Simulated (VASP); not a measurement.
Input:

```xyz
3
Lattice="3.2900 0.0000 0.0000 -1.6450 2.8492 0.0000 0.0000 0.0000 19.0253" Properties=species:S:1:pos:R:3 pbc="T T T"
W      1.6450     0.9497     9.5127
Se     0.0000     1.8995    11.1980
Se     0.0000     1.8995     7.8273
```

Level of theory: PBE GGA with D3 dispersion (Becke-Johnson damping), VASP's PBE PAW potentials (set 64) (plane waves; VASP). Numerical set-up: PREC = Normal, 400 eV cut-off, 12×12×1 Γ-centred mesh, Gaussian smearing of 0.050 eV, potentials W_sv Se.

Estimate the energy per atom (σ→0).

- energy per atom (σ→0): -7.542 eV/atom

The cell is a sheet with vacuum, built from WSe2 (2H layered).
